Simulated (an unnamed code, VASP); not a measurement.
# PtC in two plane-wave programs

One calculation is typed for both programs; each brings its own data sets. How far apart do they land? The cell is generated by rule, not measured, and may not be a known phase. The cell is taken from a series of runs on this material, whose earlier steps may have relaxed, scaled, displaced or heated it; both programs get it as it stands.

Program: the unnamed code. Level of theory: plane waves, with VASP 6.6.1 beside it; PBEsol. Results are calculated unless marked as measured.

The structure was built from a prototype and need not be the compound's stable phase.

## 1. The starting structure

Symmetry: P6_3/mmc, No. 194, hexagonal system. Conventional cell: a = 3.115 Å, b = 3.115 Å, c = 5.187 Å, α = 90.00°, β = 90.00°, γ = 120.00°. Nearest to Pt lie 6 C at 2.22 Å. Nearest to C lie 6 Pt at 2.22 Å. Farther neighbours are not listed.

Coordinates:

```xyz
4
Lattice="3.1153 0.0000 0.0000 -1.5577 2.6980 0.0000 0.0000 0.0000 5.1867" Properties=species:S:1:pos:R:3 pbc="T T T"
Pt    0.0000    0.0000    0.0000
Pt    0.0000    0.0000    2.5933
C     0.0000    1.7986    1.2967
C     1.5577    0.8993    3.8900
```

## 2. VASP: zone-centre phonons, PBEsol

Second derivatives magnify differences that forces hide, and they need a tight electronic threshold.

Lines of VASP's logs that name or quote its potential files are left out.

Contents of INCAR:

```
SYSTEM = PtC
PREC = Accurate
ENCUT = 600
EDIFF = 1E-08
NELM = 120
ISMEAR = 1
SIGMA = 0.15
LREAL = .FALSE.
ALGO = Normal
GGA = PS
NBANDS = 20
LASPH = .TRUE.
LORBIT = 11
LWAVE = .FALSE.
LCHARG = .FALSE.
ISIF = 2
IBRION = 8
GGA_COMPAT = .FALSE.
KPAR = 2
```

Contents of POSCAR:

```
PtC
1.0
    3.1153338582     -0.0000030850      0.0000000000
   -1.5576642574      2.6979598050      0.0000000000
    0.0000000000      0.0000000000      5.1866556580
Pt C
2 2
Direct
    0.0000000000      0.0000000000      0.0000000000
    0.0000000000      0.0000000000      0.5000000000
    0.3333333333      0.6666666667      0.2500000000
    0.6666666667      0.3333333333      0.7500000000
```

Contents of KPOINTS:

```
Automatic mesh
0
Gamma
15 15 8
0 0 0
```

The projector-augmented-wave data sets are Pt and C (PBE family, release 64).

Command:

```
$ mpirun -np 2 vasp_std
```

Numbers of over 12 decimals in the logs are rounded to 6 here.

The program printed:

```text
[banner, memory and clock lines left out]
running    2 mpi-ranks, on    1 nodes
 distrk:  each k-point on    1 cores,    2 groups
 distr:  one band on    1 cores,    1 groups

 POSCAR found type information on POSCAR PtC
 POSCAR found :  2 types and       4 ions
|                                                                             |
|               ----> ADVICE to this user running VASP <----                  |
|                                                                             |
|     You enforced a specific xc type in the INCAR file but a different       |
|     [... a line on the potential file left out ...]
|     I HOPE YOU KNOW WHAT YOU ARE DOING!                                     |
|                                                                             |

 LDA part: xc-table for (Slater+PW92), standard interpolation
 POSCAR, INCAR and KPOINTS ok, starting setup
 FFT: planning ... GRIDC
 FFT: planning ... GRID_SOFT
 FFT: planning ... GRID
 WAVECAR not read
 entering main loop
       N       E                     dE             d eps       ncg     rms          rms(c)
DAV:   1     0.159826155614E+03    0.15983E+03   -0.15834E+04  5424   0.151E+03
DAV:   2    -0.240505194784E+02   -0.18388E+03   -0.17584E+03  6056   0.303E+02
DAV:   3    -0.320974427730E+02   -0.80469E+01   -0.78340E+01  6316   0.598E+01
DAV:   4    -0.322071149707E+02   -0.10967E+00   -0.10951E+00  6160   0.757E+00
DAV:   5    -0.322085580560E+02   -0.14431E-02   -0.14428E-02  6424   0.795E-01    0.320E+01
DAV:   6    -0.290112739933E+02    0.31973E+01   -0.18695E+01  6400   0.369E+01    0.171E+01
DAV:   7    -0.284382449076E+02    0.57303E+00   -0.34900E+00  6164   0.162E+01    0.936E+00
DAV:   8    -0.283553965310E+02    0.82848E-01   -0.24586E-01  5984   0.390E+00    0.166E+00
DAV:   9    -0.283514444068E+02    0.39521E-02   -0.13213E-02  6356   0.896E-01    0.374E-01
DAV:  10    -0.283514129294E+02    0.31477E-04   -0.37973E-03  6072   0.454E-01    0.181E-01
DAV:  11    -0.283513053063E+02    0.10762E-03   -0.36445E-04  6040   0.160E-01    0.258E-02
DAV:  12    -0.283512957212E+02    0.95850E-05   -0.28782E-05  6248   0.361E-02    0.182E-02
DAV:  13    -0.283512954236E+02    0.29758E-06   -0.11183E-06  5844   0.782E-03    0.595E-03
DAV:  14    -0.283512953217E+02    0.10197E-06   -0.58178E-08  6396   0.175E-03    0.871E-04
DAV:  15    -0.283512953422E+02   -0.20556E-07   -0.42398E-09  3284   0.500E-04    0.312E-04
DAV:  16    -0.283512953427E+02   -0.48067E-09   -0.48174E-09  3224   0.446E-04
   1 F= -.28351295E+02 E0= -.28350520E+02  d E =-.232534E-02
 Linear response reoptimize wavefunctions to high precision
DAV:   1    -0.283512953425E+02    0.18531E-09   -0.79196E-10  3476   0.216E-04
DAV:   2    -0.283512953425E+02   -0.34106E-11   -0.10003E-10  2996   0.676E-05
 Linear response DOF=           4
 Linear response progress:
  Degree of freedom:   1/  4
       N       E                     dE             d eps       ncg     rms          rms(c)
RMM:   1    -0.247950209007E+00   -0.24795E+00   -0.25965E-01 34743   0.322E+00
RMM:   2    -0.239874954774E+00    0.80753E-02   -0.72504E-03 29512   0.510E-01    0.195E-01
RMM:   3    -0.239673682610E+00    0.20127E-03   -0.52260E-04 30998   0.131E-01    0.110E-01
RMM:   4    -0.240118355113E+00   -0.44467E-03   -0.64559E-04 31360   0.132E-01    0.241E-02
RMM:   5    -0.240204068575E+00   -0.85713E-04   -0.51915E-05 30887   0.436E-02    0.779E-03
RMM:   6    -0.240225299639E+00   -0.21231E-04   -0.70907E-06 31346   0.153E-02    0.185E-03
RMM:   7    -0.240217515724E+00    0.77839E-05   -0.89875E-07 32727   0.268E-03    0.176E-03
RMM:   8    -0.240206190466E+00    0.11325E-04   -0.46497E-07 31795   0.201E-03    0.456E-04
RMM:   9    -0.240202688666E+00    0.35018E-05   -0.46035E-07 33027   0.921E-04    0.907E-05
RMM:  10    -0.240202370241E+00    0.31842E-06   -0.10665E-07 32383   0.275E-04    0.197E-05
RMM:  11    -0.240202289306E+00    0.80935E-07   -0.46864E-08 33463   0.816E-05    0.847E-06
RMM:  12    -0.240202264939E+00    0.24367E-07   -0.22748E-08 33836   0.541E-05    0.314E-06
RMM:  13    -0.240202274170E+00   -0.92303E-08   -0.20065E-08 31633   0.460E-05    0.826E-07
 first order change of Fermi-energy  -0.21021E-03
 force on displaced ion       1 direction 1 :  -3.001   0.000   0.000
 Linear response progress:
  Degree of freedom:   2/  4
       N       E                     dE             d eps       ncg     rms          rms(c)
RMM:   1    -0.287522438236E+00   -0.28752E+00   -0.26809E-01 14265   0.337E+00
RMM:   2    -0.272665372631E+00    0.14857E-01   -0.78604E-03 11670   0.595E-01    0.190E-01
RMM:   3    -0.272662864687E+00    0.25079E-05    0.26359E-05 12366   0.991E-02    0.114E-01
RMM:   4    -0.273070609547E+00   -0.40774E-03   -0.25390E-04 12416   0.900E-02    0.204E-02
RMM:   5    -0.273114734028E+00   -0.44124E-04    0.19502E-05 12605   0.168E-02    0.103E-02
RMM:   6    -0.273144492730E+00   -0.29759E-04   -0.15592E-05 12347   0.159E-02    0.285E-03
RMM:   7    -0.273142867645E+00    0.16251E-05    0.65932E-06 12582   0.408E-03    0.135E-03
RMM:   8    -0.273139889820E+00    0.29778E-05   -0.21512E-06 12629   0.209E-03    0.787E-04
RMM:   9    -0.273135300885E+00    0.45889E-05    0.54601E-07 12509   0.133E-03    0.119E-04
RMM:  10    -0.273134383793E+00    0.91709E-06   -0.49688E-07 12890   0.300E-04    0.224E-05
RMM:  11    -0.273134277734E+00    0.10606E-06   -0.86588E-07 13221   0.835E-05    0.102E-05
RMM:  12    -0.273134346114E+00   -0.68380E-07   -0.56656E-08 13109   0.576E-05    0.362E-06
RMM:  13    -0.273134384569E+00   -0.38455E-07   -0.12531E-07 13255   0.470E-05    0.101E-06
RMM:  14    -0.273134390164E+00   -0.55949E-08   -0.17847E-08 10837   0.433E-05    0.471E-07
 first order change of Fermi-energy  -0.16944E-03
 force on displaced ion       1 direction 3 :  -0.000   0.000 -12.340
 Linear response progress:
  Degree of freedom:   3/  4
       N       E                     dE             d eps       ncg     rms          rms(c)
RMM:   1    -0.112188300609E+00   -0.11219E+00    0.49998E-02 51083   0.182E+00
RMM:   2    -0.109264605005E+00    0.29237E-02   -0.32095E-03 34699   0.355E-01    0.161E-01
RMM:   3    -0.109569287123E+00   -0.30468E-03   -0.24666E-04 36048   0.898E-02    0.834E-02
RMM:   4    -0.109966673964E+00   -0.39739E-03   -0.13333E-04 35571   0.634E-02    0.153E-02
RMM:   5    -0.109924914509E+00    0.41759E-04   -0.40365E-06 36770   0.119E-02    0.168E-03
RMM:   6    -0.109919572852E+00    0.53417E-05    0.37560E-08 37716   0.156E-03    0.820E-04
RMM:   7    -0.109917884023E+00    0.16888E-05    0.17989E-07 37548   0.443E-04    0.897E-05
RMM:   8    -0.109917969345E+00   -0.85323E-07   -0.13631E-07 38880   0.106E-04    0.497E-05
RMM:   9    -0.109918006135E+00   -0.36790E-07   -0.23340E-08 38126   0.510E-05    0.234E-05
RMM:  10    -0.109917969977E+00    0.36159E-07   -0.12812E-08 38882   0.331E-05    0.309E-06
RMM:  11    -0.109917968187E+00    0.17900E-08   -0.16034E-08 36074   0.233E-05    0.108E-06
 first order change of Fermi-energy  -0.21697E-04
 force on displaced ion       3 direction 1 :  -7.416   0.002   0.000
 Linear response progress:
  Degree of freedom:   4/  4
       N       E                     dE             d eps       ncg     rms          rms(c)
RMM:   1    -0.125053759633E+00   -0.12505E+00    0.69281E-02 17326   0.192E+00
RMM:   2    -0.121947152319E+00    0.31066E-02   -0.33247E-03 12193   0.368E-01    0.279E-01
RMM:   3    -0.122179395648E+00   -0.23224E-03   -0.36439E-04 12311   0.153E-01    0.206E-01
RMM:   4    -0.122334892158E+00   -0.15550E-03   -0.30883E-04 12486   0.817E-02    0.875E-02
RMM:   5    -0.122557945149E+00   -0.22305E-03   -0.34389E-05 12139   0.577E-02    0.163E-02
RMM:   6    -0.122498755690E+00    0.59189E-04   -0.12533E-06 12317   0.137E-02    0.208E-03
RMM:   7    -0.122499533837E+00   -0.77815E-06   -0.84248E-07 12788   0.159E-03    0.973E-04
RMM:   8    -0.122498901664E+00    0.63217E-06   -0.17808E-07 12655   0.514E-04    0.247E-04
RMM:   9    -0.122498650391E+00    0.25127E-06   -0.16644E-07 12787   0.176E-04    0.997E-05
RMM:  10    -0.122498601530E+00    0.48860E-07   -0.16813E-07 12840   0.821E-05    0.311E-05
RMM:  11    -0.122498631116E+00   -0.29585E-07   -0.10012E-07 12953   0.482E-05    0.584E-06
RMM:  12    -0.122498628755E+00    0.23607E-08   -0.85725E-08 13052   0.289E-05    0.259E-06
 first order change of Fermi-energy   0.12967E-03
 force on displaced ion       3 direction 3 :  -0.000   0.000  -3.284
 Linear response finished
```

Parts of OUTCAR (step 2):

```text
ion  position               nearest neighbor table
   1  0.000  0.000  0.000-   3 2.22   4 2.22   4 2.22   3 2.22   4 2.22   3 2.22   2 2.59   2 2.59

  LATTYP: Found a hexagonal cell.
 ALAT       =     3.1153338582
 C/A-ratio  =     1.6648795584

 Subroutine GETGRP returns: Found 24 space group operations
 (whereof 12 operations were pure point group operations)

The static configuration has the point symmetry D_3d.
 The point group associated with its full space group is D_6h.

 Found    135 irreducible k-points:

   k-points           NKPTS =    135   k-points in BZ     NKDIM =    135   number of bands    NBANDS=     20

   dimension x,y,z NGX =    28 NGY =   28 NGZ =   42
   dimension x,y,z NGXF=    56 NGYF=   56 NGZF=   84

   ENCUT  =  600.0 eV  44.10 Ry    6.64 a.u.   6.22  6.22 10.36*2*pi/ulx,y,z

   NELECT =      28.0000    total number of electrons

 k-points in reciprocal lattice and weights: Automatic mesh
   0.00000000  0.00000000  0.00000000       0.001
   0.06666667 -0.00000000  0.00000000       0.003
   0.13333333 -0.00000000  0.00000000       0.003
   0.20000000  0.00000000  0.00000000       0.003
   0.26666667 -0.00000000  0.00000000       0.003
   0.33333333 -0.00000000  0.00000000       0.003
   0.40000000 -0.00000000  0.00000000       0.003
   0.46666667 -0.00000000  0.00000000       0.003
   0.06666667  0.06666667  0.00000000       0.003
[...]
0.33333333  0.26666667  0.50000000       0.007
   0.33333333  0.33333333  0.50000000       0.001

 average (electrostatic) potential at core
       1 -64.2791       2 -64.2791       3 -45.4489       4 -45.4489

  Total        0.0153858      0.0153858     -0.0100632      0.0000000     -0.0000000     -0.0000000
  in kB        0.5654631      0.5654631     -0.3698456      0.0000000     -0.0000000     -0.0000000
  external PRESSURE =       0.2536935 kB  Pullay stress =       0.0000000 kB

  energy-cutoff  :      600.00
  volume of cell :       43.59
      direct lattice vectors                 reciprocal lattice vectors
     3.115333858 -0.000003085  0.000000000     0.320993068  0.185325010  0.000000000
    -1.557664257  2.697959805  0.000000000     0.000000367  0.370650656  0.000000000
     0.000000000  0.000000000  5.186655658     0.000000000  0.000000000  0.192802466

 POSITION                                       TOTAL-FORCE (eV/Angst)
 -----------------------------------------------------------------------------------
      0.00000      0.00000      0.00000         0.000000     -0.000000      0.000000
      0.00000      0.00000      2.59333         0.000000     -0.000000      0.000000
      0.00000      1.79864      1.29666         0.000000     -0.000000     -0.000000
      1.55767      0.89932      3.88999        -0.000000      0.000000      0.000000
 -----------------------------------------------------------------------------------
    total drift:                               -0.000000     -0.000000      0.000000

 Eigenvectors and eigenvalues of the dynamical matrix
 ----------------------------------------------------

   1 f  =   15.185573 THz    95.413766 2PiTHz  506.536176 cm-1    62.802453 meV
             X         Y         Z           dx          dy          dz
      0.000000  0.000000  0.000000     0.000000    0.000000    0.000000
      0.000000  0.000000  2.593328     0.000000    0.000000    0.000000
      0.000002  1.798639  1.296664     0.000000    0.000000    0.707107
      1.557668  0.899318  3.889992    -0.000000   -0.000000   -0.707107

   2 f  =   13.155189 THz    82.656488 2PiTHz  438.809860 cm-1    54.405464 meV
             X         Y         Z           dx          dy          dz
      0.000000  0.000000  0.000000     0.000000    0.000000    0.000000
      0.000000  0.000000  2.593328     0.000000    0.000000   -0.000000
      0.000002  1.798639  1.296664     0.133977    0.694298    0.000000
      1.557668  0.899318  3.889992    -0.133977   -0.694298    0.000000

   3 f  =   13.155189 THz    82.656488 2PiTHz  438.809860 cm-1    54.405464 meV
             X         Y         Z           dx          dy          dz
      0.000000  0.000000  0.000000     0.000000    0.000000    0.000000
      0.000000  0.000000  2.593328     0.000000    0.000000   -0.000000
      0.000002  1.798639  1.296664    -0.694298    0.133977    0.000000
      1.557668  0.899318  3.889992     0.694298   -0.133977   -0.000000

   4 f  =   11.690935 THz    73.456308 2PiTHz  389.967600 cm-1    48.349799 meV
             X         Y         Z           dx          dy          dz
      0.000000  0.000000  0.000000     0.032254    0.167151   -0.000000
      0.000000  0.000000  2.593328     0.032254    0.167151   -0.000000
      0.000002  1.798639  1.296664    -0.130035   -0.673878    0.000000
      1.557668  0.899318  3.889992    -0.130035   -0.673878    0.000000

   5 f  =   11.690935 THz    73.456308 2PiTHz  389.967600 cm-1    48.349799 meV
             X         Y         Z           dx          dy          dz
      0.000000  0.000000  0.000000     0.167151   -0.032254   -0.000000
      0.000000  0.000000  2.593328     0.167151   -0.032254    0.000000
      0.000002  1.798639  1.296664    -0.673878    0.130035   -0.000000
      1.557668  0.899318  3.889992    -0.673878    0.130035    0.000000

   6 f  =    6.074180 THz    38.165198 2PiTHz  202.612831 cm-1    25.120778 meV
             X         Y         Z           dx          dy          dz
      0.000000  0.000000  0.000000     0.000000    0.000000   -0.707107
      0.000000  0.000000  2.593328    -0.000000   -0.000000    0.707107
      0.000002  1.798639  1.296664    -0.000000    0.000000    0.000000
      1.557668  0.899318  3.889992    -0.000000    0.000000   -0.000000

   7 f  =    0.001206 THz     0.007576 2PiTHz    0.040221 cm-1     0.004987 meV
             X         Y         Z           dx          dy          dz
      0.000000  0.000000  0.000000    -0.000000   -0.000000    0.686275
      0.000000  0.000000  2.593328    -0.000000   -0.000000    0.686275
      0.000002  1.798639  1.296664    -0.000000   -0.000000    0.170373
      1.557668  0.899318  3.889992    -0.000000   -0.000000    0.170373

   8 f/i=    0.000985 THz     0.006188 2PiTHz    0.032853 cm-1     0.004073 meV
             X         Y         Z           dx          dy          dz
      0.000000  0.000000  0.000000     0.095207   -0.679673   -0.000000
      0.000000  0.000000  2.593328     0.095207   -0.679673   -0.000000
      0.000002  1.798639  1.296664     0.023616   -0.168588   -0.000000
      1.557668  0.899318  3.889992     0.023616   -0.168588   -0.000000

   9 f/i=    0.000985 THz     0.006188 2PiTHz    0.032853 cm-1     0.004073 meV
             X         Y         Z           dx          dy          dz
      0.000000  0.000000  0.000000    -0.679673   -0.095207   -0.000000
      0.000000  0.000000  2.593328    -0.679673   -0.095207   -0.000000
      0.000002  1.798639  1.296664    -0.168588   -0.023616   -0.000000
      1.557668  0.899318  3.889992    -0.168588   -0.023616   -0.000000

  10 f/i=    0.635249 THz     3.991387 2PiTHz   21.189625 cm-1     2.627177 meV
             X         Y         Z           dx          dy          dz
      0.000000  0.000000  0.000000     0.694393   -0.133488    0.000000
      0.000000  0.000000  2.593328    -0.694393    0.133488   -0.000000
      0.000002  1.798639  1.296664     0.000000    0.000000   -0.000000
      1.557668  0.899318  3.889992     0.000000    0.000000   -0.000000

  11 f/i=    0.635249 THz     3.991387 2PiTHz   21.189625 cm-1     2.627177 meV
             X         Y         Z           dx          dy          dz
      0.000000  0.000000  0.000000     0.133488    0.694393    0.000000
      0.000000  0.000000  2.593328    -0.133488   -0.694393    0.000000
      0.000002  1.798639  1.296664     0.000000    0.000000    0.000000
      1.557668  0.899318  3.889992     0.000000    0.000000    0.000000

  12 f/i=   10.146069 THz    63.749632 2PiTHz  338.436434 cm-1    41.960751 meV
             X         Y         Z           dx          dy          dz
      0.000000  0.000000  0.000000     0.000000   -0.000000    0.170373
      0.000000  0.000000  2.593328     0.000000   -0.000000    0.170373
      0.000002  1.798639  1.296664    -0.000000   -0.000000   -0.686275
      1.557668  0.899318  3.889992     0.000000   -0.000000   -0.686275

 ELASTIC MODULI CONTR FROM IONIC RELAXATION (kBar)
 Direction    XX          YY          ZZ          XY          YZ          ZX
 --------------------------------------------------------------------------------
 XX        -218.9843    218.9843      0.0000     -0.0000     -0.0000     -0.0000
 YY         218.9843   -218.9843     -0.0000     -0.0000      0.0000      0.0000
 ZZ           0.0000     -0.0000     -0.0000     -0.0000     -0.0000     -0.0000
 XY          -0.0000     -0.0000     -0.0000   -218.9843     -0.0000     -0.0000
 YZ          -0.0000      0.0000     -0.0000     -0.0000     -0.0000     -0.0000
 ZX          -0.0000      0.0000     -0.0000     -0.0000     -0.0000     -0.0000
 --------------------------------------------------------------------------------
```

(Continued in part 2 of 2.)

[Lines on the potential files, build, host, timing and source positions are cut from VASP's logs without a mark.]

[Logs are printed without paths, hosts, clocks, repeated set-up lines and the standing remarks that a program may print on its own settings, such as how far it seeks lower states.]

[Hosts, paths, dates, database ids (printed as entryN), source tags and the programs' standing remarks are cut or masked in the printed files.]

[VASP runs that did not converge can be left out without a line of their own.]
